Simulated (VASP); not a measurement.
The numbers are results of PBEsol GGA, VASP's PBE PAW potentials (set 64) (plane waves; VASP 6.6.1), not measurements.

Gaps are without spin-orbit coupling.

```
Property                                               Value
---------------------------------------------  -------------
volume per atom                                25.84 Å³/atom
band gap (over mesh and band path)                   2.68 eV
smallest direct gap (over mesh and band path)        2.68 eV
Hill bulk modulus                                   13.0 GPa
Hill shear modulus                                   9.4 GPa
```

Task: Which relaxed crystal gives these values?
A) HgO, P3_121 (152)
B) RbH, Fm-3m (225)
C) GeSe, Pnma (62)
D) WO3, Cmcm (63)

Result: B, RbH, Fm-3m (225)
